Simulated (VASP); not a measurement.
InN (zinc blende): the bulk modulus from VASP (plane waves, PAW) at several levels of theory. Static lattice, third-order Birch-Murnaghan fit over five volumes.

| level | bulk modulus (GPa) |
|---|---|
| SCAN | 141 |
| r2SCAN | 139 |

The cell of the SCAN run:

```
CELL_PARAMETERS angstrom
      0.00000     2.50021     2.50021
      2.50021     0.00000     2.50021
      2.50021     2.50021     0.00000
ATOMIC_POSITIONS crystal
  In 0.00000 0.00000 0.00000
  N  0.25000 0.25000 0.25000
```

Only levels that ran to the end are used. Left out are those held back, those with too coarse a band path, GW runs whose mesh misses a band edge, hybrids' fits of cells that aren't cubic and levels without matching references; a question may draw on a part of the rest.

The compound is InN in the zinc blende structure, a metastable form; wurtzite is the usual one.
